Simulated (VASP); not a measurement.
Consider the following.

```xyz
2
Lattice="0.0000 3.0397 3.0397 3.0397 0.0000 3.0397 3.0397 3.0397 0.0000" Properties=species:S:1:pos:R:3 pbc="T T T"
Cd     0.0000     0.0000     0.0000
Se     1.5198     1.5198     1.5198
```

The numbers are results of PBEsol GGA, VASP's PBE PAW potentials (set 64) (plane waves; VASP 6.6.1), not measurements. Settings: 480 eV cut-off, 8×8×8 Γ-centred mesh, Gaussian smearing of 0.050 eV, potentials Cd Se.

Stress in GPa, positive for a compressed cell; the cube axes lie along x, y and z, and the ions stay on their sites.

| strain | σxx | σyy | σzz |
|---|---|---|---|
| none | 0.37 | 0.37 | 0.37 |
| εzz = -0.5 % | 0.62 | 0.62 | 0.70 |
| εyy = +0.5 %, εzz = +0.5 % | -0.09 | -0.18 | -0.18 |
| εxx = +2.0 %, εyy = +2.0 %, εzz = +2.0 % | -2.41 | -2.41 | -2.41 |
| εyy = +1.0 % | -0.09 | -0.27 | -0.09 |

Problem. Fit C11 and C12 to these rows, and predict the stress for εyy = +4.0 %.

Solution. Least squares on Δσ_i = −C11 ε_i − C12 (ε_j + ε_k) over all components shown gives C11 = 58 GPa and C12 = 41 GPa, and so σxx, σyy, σzz = -1.26, -1.97, -1.26 GPa. The run gave -1.32, -2.13, -1.32 GPa; the difference holds the non-linear terms and numerical noise. The fitted constants are effective ones: the +2.0 % row weighs most, and the crystal softens as it expands, so both lie below what the rows of small strain alone give.

Left out are shears, moved atoms, failed runs and, from the fit, strains over 2.5 %.

The compound is CdSe in the zinc blende structure, whereas wurtzite is the usual form.
